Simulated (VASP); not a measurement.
Input for VASP

KPOINTS:
```
Automatic mesh
0
Gamma
11 11 11
0 0 0
```

File POSCAR:
```
NbN
1
    0.0000000000     2.1950000000     2.1950000000
    2.1950000000     0.0000000000     2.1950000000
    2.1950000000     2.1950000000     0.0000000000
Nb N
1 1
Direct
  0.0000000000   0.0000000000   0.0000000000
  0.5000000000   0.5000000000   0.5000000000
```

### INCAR
```
SYSTEM = NbN
PREC = Accurate
ENCUT = 520
EDIFF = 1E-6
NELM = 100
ALGO = Normal
LREAL = .FALSE.
LASPH = .TRUE.
ISMEAR = 1
SIGMA = 0.1
GGA = PE
LMAXMIX = 4
LWAVE = .FALSE.
LCHARG = .FALSE.
ISIF = 2
NBANDS = 7
```

POTCAR, in this order: Nb_sv N (PBE.64 set). Program: vasp_std.

Output

File standard output:
```
 POSCAR found type information on POSCAR NbN
 POSCAR found :  2 types and       2 ions
 Reading from existing POTCAR
 Reading from existing POTCAR
 LDA part: xc-table for (Slater+PW92), standard interpolation

 -----------------------------------------------------------------------------
|                                                                             |
|     EEEEEEE  RRRRRR   RRRRRR   OOOOOOO  RRRRRR      ###     ###     ###     |
|     E        R     R  R     R  O     O  R     R     ###     ###     ###     |
|     E        R     R  R     R  O     O  R     R     ###     ###     ###     |
|     EEEEE    RRRRRR   RRRRRR   O     O  RRRRRR       #       #       #      |
|     E        R   R    R   R    O     O  R   R                               |
|     E        R    R   R    R   O     O  R    R      ###     ###     ###     |
|     EEEEEEE  R     R  R     R  OOOOOOO  R     R     ###     ###     ###     |
|                                                                             |
|     The number of bands is not sufficient to hold all electrons. I am       |
|     sorry, but this calculation does not make sense. If you want to         |
|     calculate only selected states, you need to set either EFERMI or        |
|     EREF. EREF specifies around which energy states are supposed to be      |
|     calculated.                                                             |
|     I found NBANDS = 7, NELECT = 18.                                        |
|                                                                             |
|       ---->  I REFUSE TO CONTINUE WITH THIS SICK JOB ... BYE!!! <----       |
|                                                                             |
 -----------------------------------------------------------------------------
```

**Question.** From input and log, find the fault in this run and mend it.

**Answer.** The cause: NBANDS is too small to hold all electrons. VASP stops with an error: The number of bands is not sufficient to hold all electrons. I am sorry, but this calculation does not make sense. If you want to calculate only selected states, you need to set either EFERMI or EREF. EREF specifies around which energy states are supposed to be calculated. I found NBANDS = 7, NELECT = 18. ----> I REFUSE TO CONTINUE WITH THIS SICK JOB ... BYE!!! <---- To mend it, remove NBANDS.

The mended run (PBE GGA, plane waves, VASP's PBE PAW potentials (set 64)) converges, and its OSZICAR ends with
```
   1 F= -.20520853E+02 E0= -.20520707E+02  d E =-.438243E-03
```

The compound is NbN in the rock salt structure, the cubic δ form, which competes with hexagonal ones. The cell was not relaxed at this level.
